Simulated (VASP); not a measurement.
# AcN (F-43m) in VASP: further runs

AcN is run at these levels: PBEsol; tasks: single point.

Program: VASP 6.6.1. These are calculated values, not measurements. Logs are shortened: lines on timing, memory, paths and dates and some standing lists are left out, and cuts for length are marked.

**1. The cell of the first run**

Symmetry: F-43m, No. 216, cubic system. Conventional cell: a = 6.095 Å, b = 6.095 Å, c = 6.095 Å, α = 90.00°, β = 90.00°, γ = 90.00°. Within 3.5 Å of Ac (site symmetry -43m) lie 4 N at 2.64 Å. Within 3.5 Å of N (site symmetry -43m) lie 4 Ac at 2.64 Å.

**2. Single point, PBEsol**

File INCAR:

```
PREC = Accurate
ENCUT = 520
EDIFF = 1E-6
ISMEAR = 0
SIGMA = 0.05
LREAL = False
LASPH = True
NELM = 100
ALGO = Normal
ISIF = 2
LWAVE = False
LCHARG = False
GGA = PS
NBANDS = 15
```

File KPOINTS:

```
regular mesh
0
Gamma
  10 10 10
```

File POSCAR:

```
AcN
1.0
    0.0000000000      3.0476473840      3.0476473840
    3.0476473840      0.0000000000      3.0476473840
    3.0476473840      3.0476473840      0.0000000000
Ac N
1 1
Direct
    0.0000000000      0.0000000000      0.0000000000
    0.2500000000      0.2500000000      0.2500000000
```

Potentials or basis: VASP PAW PBE potentials, release 64 (Ac, N).

Run with:

```bash
> cat potpaw_PBE.64/Ac/POTCAR potpaw_PBE.64/N/POTCAR > POTCAR
> mpirun -np 1 vasp_std > vasp.out
```

OUTCAR:

```text
PREC = Accurate
   ENCUT = 520
   EDIFF = 1E-6
   ISMEAR = 0
   LREAL = False
   LASPH = True
   NELM = 100
   ISIF = 2
   GGA = PS

 ion  position               nearest neighbor table
   1  0.000  0.000  0.000-   2 2.64   2 2.64   2 2.64   2 2.64
   2  0.250  0.250  0.250-   1 2.64   1 2.64   1 2.64   1 2.64

  LATTYP: Found a face centered cubic cell.
 ALAT       =     6.0952947680

  Lattice vectors:

 A1 = (   0.0000000000,   3.0476473840,   3.0476473840)
 A2 = (   3.0476473840,   0.0000000000,   3.0476473840)
 A3 = (   3.0476473840,   3.0476473840,   0.0000000000)

Analysis of symmetry for initial positions (statically):
=====================================================================
 Subroutine PRICEL returns:
 Original cell was already a primitive cell.

 Routine SETGRP: Setting up the symmetry group for a
 face centered cubic supercell.

 Subroutine GETGRP returns: Found 24 space group operations
 (whereof 24 operations were pure point group operations)
 out of a pool of 48 trial point group operations.

The static configuration has the point symmetry T_d .

Analysis of symmetry for dynamics (positions and initial velocities):
=====================================================================
 Subroutine PRICEL returns:
 Original cell was already a primitive cell.

 Routine SETGRP: Setting up the symmetry group for a
 face centered cubic supercell.

 Subroutine GETGRP returns: Found 24 space group operations
 (whereof 24 operations were pure point group operations)
 out of a pool of 48 trial point group operations.

The dynamic configuration has the point symmetry T_d .

 Subroutine INISYM returns: Found 24 space group operations
 (whereof 24 operations are pure point group operations),
 and found     1 'primitive' translations

----------------------------------------------------------------------------------------

                                     Primitive cell

  volume of cell :      56.6140

  direct lattice vectors                    reciprocal lattice vectors
     0.000000000  3.047647384  3.047647384    -0.164060975  0.164060975  0.164060975
     3.047647384  0.000000000  3.047647384     0.164060975 -0.164060975  0.164060975
     3.047647384  3.047647384  0.000000000     0.164060975  0.164060975 -0.164060975

  length of vectors
     4.310024264  4.310024264  4.310024264     0.284161944  0.284161944  0.284161944

  position of ions in fractional coordinates (direct lattice)
[... 82 lines left out ...]
   NSW    =      0    number of steps for IOM
   IBRION =     -1    ionic relax: 0-MD 1-quasi-New 2-CG
   NFREE  =      0    steps in history (QN), initial steepest desc. (CG)
   ISIF   =      2    stress and relaxation
   ISYM   =      2    0-nonsym 1-usesym 2-fastsym
   POTIM  = 0.5000    time-step for ionic-motion
   TEBEG  =    0.0;   TEEND  =   0.0 temperature during run
   PSTRESS=    0.0 pullay stress
   NELECT =      16.0000    total number of electrons
   NUPDOWN=      -1.0000    fix difference up-down
   EMIN   =  10.00;   EMAX   =-10.00  energy-range for DOS
   EFERMI =   0.00;   METHOD = LEGACY
   ISMEAR =     0;   SIGMA  =   0.05  broadening in eV -4-tet -1-fermi 0-gaus
   EFERMI_NEDOS =   21; number of points for ismear=-14 and -15
   IALGO  =     38    algorithm
   IMIX   =      4    mixing-type and parameters
     AMIX     =   0.40;   BMIX     =  1.00
     AMIX_MAG =   1.60;   BMIX_MAG =  1.00
  volume/ion in A,a.u.               =      28.31       191.03
  Fermi-wavevector in a.u.,A,eV,Ry     =   1.074336  2.030201 15.703814  1.154198
  Thomas-Fermi vector in A             =   2.210161
   LORBIT       =      0    0 simple, 1 ext, 2 COOP (PROOUT), +10 PAW based schemes
   GGA     = PS    functional components
   LHFCALC =     F    Hartree Fock is set to
   AEXX    =    0.0000 exact exchange contribution
   IVDW    =     0    specifies the selected vdW correction
   LEPSILON=     F    determine dielectric tensor
   LRPA    =     F    only Hartree local field effects (RPA)
 non-spin polarized calculation
 Gauss-broadening in eV      SIGMA  =   0.05
  energy-cutoff  :      520.00
  volume of cell :       56.61
 maximum number of plane-waves:      1542
   NGX = 17   NGY = 17   NGZ = 17

 number of electron      15.9999999 magnetization

 Free energy of the ion-electron system (eV)
  ---------------------------------------------------
  ext. energy  EPLUGINS =         0.00000000
  ---------------------------------------------------
  free energy    TOTEN  =       -14.99666516 eV

  energy without entropy =      -14.99661043  energy(sigma->0) =      -14.99663780

 E-fermi :   3.8839     XC(G=0):  -9.2004

 val. band max:        3.8192989614   @ k =   0.5000   0.5000   0.0000
 cond. band min:       3.9120977776   @ k =   0.0000   0.0000   0.0000
 fundamental gap:      0.0927988162
 Fermi energy:         3.8838997225

 k-point     1 :       0.0000    0.0000    0.0000
  band No.  band energies     occupation
      1     -29.9538      2.00000
      2      -9.4562      2.00000
      3      -9.4562      2.00000
      4      -9.4562      2.00000
      5      -7.6362      2.00000
      6       2.3368      2.00000
      7       2.3368      2.00000
      8       2.3368      2.00000
      9       3.9121      0.42513
     10       8.7322      0.00000
     11       8.7322      0.00000
     12       8.9621      0.00000
     13       8.9621      0.00000
     14       8.9621      0.00000
[... 401 lines left out ...]
      2     -10.7214      2.00000
      3      -9.7472      2.00000
      4      -9.7076      2.00000
      5      -6.3523      2.00000
      6       1.6882      2.00000
      7       3.3943      2.00000
      8       3.4081      2.00000
      9       5.8073      0.00000
     10       7.2101      0.00000
     11       9.3750      0.00000
     12       9.8273      0.00000
     13      10.1827      0.00000
     14      10.5595      0.00000
     15      10.6885      0.00000

 [... further k-points ...]
[... 5 lines left out ...]
  --------------------------------------------------------------------------------------
  -------------------------------------------------------------------------------------
  Total       -3.4553841     -3.4553841     -3.4553841      0.0000000     -0.0000000     -0.0000000
  in kB      -97.7873694    -97.7873694    -97.7873694      0.0000000     -0.0000000     -0.0000000
  external PRESSURE =     -97.7873694 kB  Pullay stress =       0.0000000 kB

 VOLUME and BASIS-vectors are now :
 -----------------------------------------------------------------------------
  energy-cutoff  :      520.00
  volume of cell :       56.61
      direct lattice vectors                 reciprocal lattice vectors
     0.000000000  3.047647384  3.047647384    -0.164060975  0.164060975  0.164060975
     3.047647384  0.000000000  3.047647384     0.164060975 -0.164060975  0.164060975
     3.047647384  3.047647384  0.000000000     0.164060975  0.164060975 -0.164060975

 POSITION                                       TOTAL-FORCE (eV/Angst)
 -----------------------------------------------------------------------------------
      0.00000      0.00000      0.00000         0.000000      0.000000      0.000000
      1.52382      1.52382      1.52382        -0.000000     -0.000000     -0.000000
 -----------------------------------------------------------------------------------
    total drift:                                0.000000      0.000000      0.000000

  FREE ENERGIE OF THE ION-ELECTRON SYSTEM (eV)
  ---------------------------------------------------
  free  energy   TOTEN  =       -14.9966651610 eV

  energy  without entropy=      -14.9966104334  energy(sigma->0) =      -14.99663780
```

stdout:

```text
POSCAR found type information on POSCAR AcN
 POSCAR found :  2 types and       2 ions
 scaLAPACK will be used
 -----------------------------------------------------------------------------
|                                                                             |
|                                                                             |
|     You enforced a specific xc type in the INCAR file but a different       |
|     I HOPE YOU KNOW WHAT YOU ARE DOING!                                     |
|                                                                             |
 -----------------------------------------------------------------------------

 LDA part: xc-table for (Slater+PW92), standard interpolation
 POSCAR, INCAR and KPOINTS ok, starting setup
 FFT: planning ... GRIDC
 FFT: planning ... GRID_SOFT
 FFT: planning ... GRID
 WAVECAR not read
 entering main loop
```

Run time: 35 s. Hardware: 1 thread of Intel Xeon Platinum 8259CL at 2.50GHz (Skylake/Cascade Lake), shared host; peak memory 0.21 GiB.

Results:

* Free energy: -14.9967 eV
* Pressure: -9.8 GPa
* Band gap on the k mesh: 0.09 eV (least direct gap 1.58 eV)

Caveat: the PAW data sets were made with another functional, which shifts forces and pressure a little; spin-orbit coupling is left out, which moves the levels of the heavy elements. A k mesh can miss the band edges.

**3. Single point, PBEsol**

This run uses another cell than the first one, of 24.00 Å³/atom.

File INCAR:

```
SYSTEM = AcN
PREC = Accurate
ENCUT = 520
EDIFF = 1E-7
ISMEAR = 0
SIGMA = 0.05
LREAL = .False.
LASPH = .True.
NELM = 100
ALGO = Normal
ISIF = 2
LWAVE = .False.
LCHARG = .False.
GGA = PS
NBANDS = 15
```

File KPOINTS:

```
Automatic mesh
0
Gamma
  10 10 10
  0 0 0
```

File POSCAR:

```
AcN
1.0
    0.0000000000      2.8844449703      2.8844449703
    2.8844449703      0.0000000000      2.8844449703
    2.8844449703      2.8844449703      0.0000000000
Ac N
1 1
Direct
    0.0000000000      0.0000000000      0.0000000000
    0.2500000000      0.2500000000      0.2500000000
```

Potentials or basis: VASP PAW PBE potentials, release 64 (Ac, N).

Run with:

```bash
> cat potpaw_PBE.64/Ac/POTCAR potpaw_PBE.64/N/POTCAR > POTCAR
> mpirun -np 1 vasp_std > vasp.out
```

OUTCAR:

```text
SYSTEM = AcN
   PREC = Accurate
   ENCUT = 520
   EDIFF = 1E-7
   ISMEAR = 0
   LREAL = .False.
   LASPH = .True.
   NELM = 100
   ISIF = 2
   GGA = PS

 ion  position               nearest neighbor table
   1  0.000  0.000  0.000-   2 2.50   2 2.50   2 2.50   2 2.50
   2  0.250  0.250  0.250-   1 2.50   1 2.50   1 2.50   1 2.50

  LATTYP: Found a face centered cubic cell.
 ALAT       =     5.7688899406

  Lattice vectors:

 A1 = (   0.0000000000,   2.8844449703,   2.8844449703)
 A2 = (   2.8844449703,   0.0000000000,   2.8844449703)
 A3 = (   2.8844449703,   2.8844449703,   0.0000000000)

Analysis of symmetry for initial positions (statically):
=====================================================================
 Subroutine PRICEL returns:
 Original cell was already a primitive cell.

 Routine SETGRP: Setting up the symmetry group for a
 face centered cubic supercell.

 Subroutine GETGRP returns: Found 24 space group operations
 (whereof 24 operations were pure point group operations)
 out of a pool of 48 trial point group operations.

The static configuration has the point symmetry T_d .

Analysis of symmetry for dynamics (positions and initial velocities):
[... 168 lines left out ...]
      1     -28.2292      2.00000
      2      -7.6675      2.00000
      3      -7.6675      2.00000
      4      -7.6675      2.00000
      5      -6.7863      2.00000
      6       3.0784      2.00000
      7       3.0784      2.00000
      8       3.0784      2.00000
      9       5.2162      0.37539
     10      10.4468      0.00000
     11      10.4468      0.00000
     12      10.4468      0.00000
     13      10.5025      0.00000
     14      10.5025      0.00000
[... 401 lines left out ...]
      2      -9.8682      2.00000
      3      -8.1883      2.00000
      4      -8.1156      2.00000
      5      -4.7086      2.00000
      6       2.4381      2.00000
      7       4.5386      2.00000
      8       4.5521      2.00000
      9       7.1680      0.00000
     10       8.6812      0.00000
     11      11.0589      0.00000
     12      11.5936      0.00000
     13      11.9385      0.00000
     14      12.5540      0.00000
     15      12.6591      0.00000

 [... further k-points ...]
[... 5 lines left out ...]
  --------------------------------------------------------------------------------------
  -------------------------------------------------------------------------------------
  Total        0.0041967      0.0041967      0.0041967     -0.0000000      0.0000000     -0.0000000
  in kB        0.1400867      0.1400867      0.1400867     -0.0000000      0.0000000     -0.0000000
  external PRESSURE =       0.1400867 kB  Pullay stress =       0.0000000 kB

 VOLUME and BASIS-vectors are now :
 -----------------------------------------------------------------------------
  energy-cutoff  :      520.00
  volume of cell :       48.00
      direct lattice vectors                 reciprocal lattice vectors
     0.000000000  2.884444970  2.884444970    -0.173343574  0.173343574  0.173343574
     2.884444970  0.000000000  2.884444970     0.173343574 -0.173343574  0.173343574
     2.884444970  2.884444970  0.000000000     0.173343574  0.173343574 -0.173343574

 POSITION                                       TOTAL-FORCE (eV/Angst)
 -----------------------------------------------------------------------------------
      0.00000      0.00000      0.00000        -0.000000     -0.000000     -0.000000
      1.44222      1.44222      1.44222         0.000000      0.000000      0.000000
 -----------------------------------------------------------------------------------
    total drift:                                0.000000      0.000000      0.000000

  FREE ENERGIE OF THE ION-ELECTRON SYSTEM (eV)
  ---------------------------------------------------
  free  energy   TOTEN  =       -15.2930873856 eV

  energy  without entropy=      -15.2930384551  energy(sigma->0) =      -15.29306292
```

Wall time 53 s (1 thread of Intel Xeon Platinum 8259CL at 2.50GHz (Skylake/Cascade Lake), shared host); peak memory 0.2 GiB.

Results:

```
Free energy            : -15.2931 eV
Pressure               : 0.0 GPa
Band gap on the k mesh : 0.10 eV (least direct gap 2.14 eV)
```

Caveat: the PAW data sets were made with another functional, which shifts forces and pressure a little; spin-orbit coupling is left out, which moves the levels of the heavy elements.

**4. Single point, PBEsol (24.96 Å³/atom)**

File INCAR:

```
SYSTEM = AcN
PREC = Accurate ; ENCUT = 520
EDIFF = 1E-7 ; ISMEAR = 0
SIGMA = 0.05 ; LREAL = .FALSE.
LASPH = .TRUE. ; NELM = 100
ALGO = Normal ; ISIF = 2
LWAVE = .FALSE. ; LCHARG = .FALSE.
GGA = PS ; NBANDS = 15
```

File KPOINTS:

```
regular mesh
0
G
  10 10 10
  0 0 0
```

File POSCAR:

```
AcN
1.0
    0.0000000000      2.9224025465      2.9224025465
    2.9224025465      0.0000000000      2.9224025465
    2.9224025465      2.9224025465      0.0000000000
Ac N
1 1
Direct
    0.0000000000      0.0000000000      0.0000000000
    0.2500000000      0.2500000000      0.2500000000
```

Run with:

```bash
> cat potpaw_PBE.64/Ac/POTCAR potpaw_PBE.64/N/POTCAR > POTCAR
> mpirun -np 1 vasp_std > vasp.out
```

Wall time 43 s (1 thread of Intel Xeon Platinum 8259CL at 2.50GHz (Skylake/Cascade Lake), shared host); peak memory 0.21 GiB.

It converged, with:

```
Free energy            : -15.2756 eV
Pressure               : -2.9 GPa
Band gap on the k mesh : 0.11 eV (least direct gap 2.00 eV)
```

Levels at points of the mesh, in eV from the valence-band top:
| k point | band 4 | band 5 | band 6 | band 7 | band 8 | band 9 | band 10 | band 11 | band 12 | band 13 |
| --- | --- | --- | --- | --- | --- | --- | --- | --- | --- | --- |
| (0.00, 0.00, 0.00) | -12.89 | -11.79 | -1.89 | -1.89 | -1.89 | 0.11 | 5.28 | 5.28 | 5.30 | 5.30 |
| (0.50, 0.00, 0.00) | -13.09 | -10.27 | -1.33 | -1.33 | -0.78 | 2.35 | 4.32 | 4.67 | 4.67 | 6.75 |
| (0.50, 0.50, 0.00) | -13.39 | -9.75 | -2.70 | 0.00 | 0.00 | 2.10 | 3.43 | 6.43 | 6.46 | 6.46 |

Caveat: the cell differs from its parent crystal (volume scaled by 1.040); the PAW data sets were made with another functional, which shifts forces and pressure a little; spin-orbit coupling is left out, which moves the levels of the heavy elements.

**5. Overview**

| cell | gap on the mesh (eV) | pressure (GPa) |
| --- | --- | --- |
| a = 4.310 Å, angles 60.0°, 2 atoms | 0.09 | -9.8 |
| a = 4.079 Å, angles 60.0°, 2 atoms | 0.10 | 0.0 |
| a = 4.133 Å, angles 60.0°, 2 atoms | 0.11 | -2.9 |

Alike in all rows: task single point; level PBEsol; potentials or basis VASP PAW PBE potentials, release 64 (Ac, N); no spin polarisation; k mesh 10 × 10 × 10; cutoff (eV) 520; smearing gaussian 0.05 eV.

Caveats: the PAW data sets were made with another functional, which shifts forces and pressure a little; spin-orbit coupling is left out, which moves the levels of the heavy elements.

Absolute energies hang on the potentials; compare differences alone.
